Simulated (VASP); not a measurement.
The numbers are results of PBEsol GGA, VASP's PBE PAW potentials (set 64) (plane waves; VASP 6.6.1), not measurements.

VASP input:

**INCAR**
```
! general
SYSTEM = K
PREC   = Accurate
ENCUT  = 480
LREAL  = F
LASPH  = T

! electronic loop
EDIFF  = 1E-7
NELM   = 100
ALGO   = Normal

! smearing
ISMEAR = 1
SIGMA  = 0.1

! functional
GGA    = PS

! ions
ISIF   = 2

! output
LWAVE  = F
LCHARG = F
```

KPOINTS:
```
Automatic mesh
0
Gamma
10 10 10
0 0 0
```

**POSCAR**
```
K
1
   -2.6061491398     2.6061491398     2.5670569027
    2.6061491398    -2.6061491398     2.5670569027
    2.6061491398     2.6061491398    -2.5670569027
K
1
Direct
  0.0000000000   0.0000000000   0.0000000000
```

POTCAR, in this order: K_sv (PBE.64 set). Program: vasp_std.

Output of the run:

### OUTCAR
```
 ion  position               nearest neighbor table
   1  0.000  0.000  0.000-
  LATTYP: Found a body centered tetragonal cell.
 ALAT       =     5.2122982796
 C/A-ratio  =     0.9850000000
 Subroutine PRICEL returns:
 Original cell was already a primitive cell.
 Subroutine GETGRP returns: Found 16 space group operations
The static configuration has the point symmetry D_4h.
The dynamic configuration has the point symmetry D_4h.
 Subroutine INISYM returns: Found 16 space group operations
 Subroutine IBZKPT returns following result:
 Found    102 irreducible k-points:

 Following reciprocal coordinates:
            Coordinates               Weight
  0.000000  0.000000  0.000000      1.000000
  0.100000 -0.000000  0.000000      8.000000
  0.200000 -0.000000  0.000000      8.000000
  0.300000 -0.000000  0.000000      8.000000
  0.400000 -0.000000  0.000000      8.000000
  0.500000 -0.000000  0.000000      4.000000
  0.100000  0.100000  0.000000      8.000000
  0.200000  0.100000  0.000000     16.000000
  0.300000  0.100000  0.000000     16.000000
...
```

File OSZICAR:
```
       N       E                     dE             d eps       ncg     rms          rms(c)
DAV:   1     0.439960240888E+02    0.43996E+02   -0.35276E+03  1648   0.812E+02
DAV:   2     0.191168758586E+00   -0.43805E+02   -0.43425E+02  1648   0.208E+02
DAV:   3    -0.110714843157E+01   -0.12983E+01   -0.12963E+01  2664   0.331E+01
DAV:   4    -0.113226133893E+01   -0.25113E-01   -0.25102E-01  2488   0.359E+00
DAV:   5    -0.113248599831E+01   -0.22466E-03   -0.22466E-03  2880   0.232E-01    0.209E+00
DAV:   6    -0.113038525852E+01    0.21007E-02   -0.38304E-03  2712   0.512E-01    0.136E+00
DAV:   7    -0.112989111960E+01    0.49414E-03   -0.66386E-03  2480   0.621E-01    0.923E-02
DAV:   8    -0.112988879194E+01    0.23277E-05   -0.45750E-04  2560   0.279E-01    0.290E-02
DAV:   9    -0.112990455461E+01   -0.15763E-04   -0.20767E-05  2608   0.473E-02    0.204E-02
DAV:  10    -0.112990306138E+01    0.14932E-05   -0.69482E-06  2632   0.234E-02    0.339E-03
DAV:  11    -0.112990281025E+01    0.25113E-06   -0.15447E-07  2432   0.414E-03    0.598E-04
DAV:  12    -0.112990273225E+01    0.78005E-07   -0.75471E-09  1712   0.748E-04
   1 F= -.11299027E+01 E0= -.11295887E+01  d E =-.942018E-03
```

File OUTCAR:
```
------------------------ aborting loop because EDIFF is reached ----------------------------------------
  FORCE on cell =-STRESS in cart. coord.  units (eV):
  Direction    XX          YY          ZZ          XY          YZ          ZX
  --------------------------------------------------------------------------------------
  Total        0.0305033      0.0305033      0.0149418      0.0000000     -0.0000000      0.0000000
  in kB        0.7007513      0.7007513      0.3432575      0.0000000     -0.0000000      0.0000000
  external PRESSURE =       0.5815867 kB  Pullay stress =       0.0000000 kB
  volume of cell :       69.74
      direct lattice vectors                 reciprocal lattice vectors
    -2.606149140  2.606149140  2.567056903     0.000000000  0.191853947  0.194775581
     2.606149140 -2.606149140  2.567056903     0.191853947  0.000000000  0.194775581
     2.606149140  2.606149140 -2.567056903     0.191853947  0.191853947  0.000000000
 POSITION                                       TOTAL-FORCE (eV/Angst)
 -----------------------------------------------------------------------------------
      0.00000      0.00000      0.00000        -0.000000     -0.000000      0.000000
 -----------------------------------------------------------------------------------
    total drift:                                0.000000      0.000000     -0.000000
  FREE ENERGIE OF THE ION-ELECTRON SYSTEM (eV)
  ---------------------------------------------------
  free  energy   TOTEN  =        -1.1299027322 eV

  energy  without entropy=       -1.1289607146  energy(sigma->0) =       -1.12958873
```
(Selected blocks of OUTCAR.)

The compound is K in the bcc structure. This cell was compressed on purpose by 1.5% along z, with x and y held fixed. The stress isn't converged: the pressure along z should come out above that along x, as bcc K resists tetragonal shear, but here it is below. The 10 × 10 × 10 mesh is likely too coarse for a smearing of 0.1 eV, so don't take elastic constants from this run.
